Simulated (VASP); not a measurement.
VASP runs on FeRuO$_{3}$ (space group Pm-3m) share one base input (PBEsol GGA, plane waves, VASP's PBE PAW potentials (set 64)) and change the settings named in each case.

### POSCAR
```
FeRuO3
1
    3.6394680000     0.0000000000     0.0000000000
    0.0000000000     3.6394680000     0.0000000000
    0.0000000000     0.0000000000     3.6394680000
Fe Ru O
1 1 3
Direct
  0.0000000000   0.0000000000   0.0000000000
  0.5000000000   0.5000000000   0.5000000000
  0.0000000000   0.5000000000   0.5000000000
  0.5000000000   0.5000000000   0.0000000000
  0.5000000000   0.0000000000   0.5000000000
```

INCAR:
```
LREAL = F   ! projection in real space or not
ISPIN = 2   ! spin-polarised
ENCUT = 400   ! plane-wave cut-off (eV)
GGA = PS   ! PBEsol
ISIF = 2   ! forces and stress, cell fixed
ISMEAR = 0   ! Gaussian
LORBIT = 11
LMAXMIX = 4   ! l cut-off of mixed one-centre charges
NELM = 100   ! most electronic steps
SYSTEM = FeRuO3
SIGMA = 0.2
ALGO = Normal
LCHARG = F
EDIFF = 1E-6   ! SCF stop (eV)
MAGMOM = 4.0 0.0 0.0 0.0 0.0
LWAVE = F
PREC = Accurate
LASPH = T   ! aspherical one-centre terms
```

**KPOINTS**
```
Automatic mesh
0
Gamma
5 5 5
0 0 0
```

POTCAR, in this order: Fe Ru_pv O (PBE.64 set). Program: vasp_std.

```csv
change,E(σ→0) (eV/atom),pressure (GPa),−TS (eV)
base run,-7.1504,30.99,-0.0905
"GGA removed, POTCAR Fe Ru_pv O (LDA.64 set)",-7.6066,24.12,-0.1295
"GGA_COMPAT = .FALSE., ISPIN removed, LNONCOLLINEAR = .TRUE., LSORBIT = .TRUE., MAGMOM = 0.0 0.0 4.0 0.0 0.0 0.0 0.0 0.0 0.0 0.0 0.0 0.0 0.0 0.0 0.0, program vasp_ncl",-7.1782,…,…
KPOINTS 7×7×7 Γ-centred mesh,-7.1633,…,…
```

Task: What belongs in the gaps?

Result: 
- GGA_COMPAT = .FALSE., ISPIN removed, LNONCOLLINEAR = .TRUE., LSORBIT = .TRUE., MAGMOM = 0.0 0.0 4.0 0.0 0.0 0.0 0.0 0.0 0.0 0.0 0.0 0.0 0.0 0.0 0.0, program vasp_ncl, pressure (GPa): 31.22
- GGA_COMPAT = .FALSE., ISPIN removed, LNONCOLLINEAR = .TRUE., LSORBIT = .TRUE., MAGMOM = 0.0 0.0 4.0 0.0 0.0 0.0 0.0 0.0 0.0 0.0 0.0 0.0 0.0 0.0 0.0, program vasp_ncl, −TS (eV): -0.0914
- KPOINTS 7×7×7 Γ-centred mesh, pressure (GPa): 30.72
- KPOINTS 7×7×7 Γ-centred mesh, −TS (eV): -0.0769

Energies of different potentials or functionals have different zeros.  At 400 eV the pressure can carry a Pulay error. The denser k-mesh moves the pressure and −TS by more than spin–orbit coupling does, so the small spin–orbit shifts on the 5×5×5 mesh may not be converged. All rows start from a moment on Fe alone, and other magnetic orders are not compared.

Left out are runs that ran out of time, are held back, or changed the cell or the kind of run, fixed moments of cells without a moment, rows past the twelfth, gaps on odd meshes, pressures of charged cells and columns that move by less than the noise.

The structure was generated: FeRuO3 was put into an ordered model structure, which need not be its known phase. The cell was not relaxed at this level.
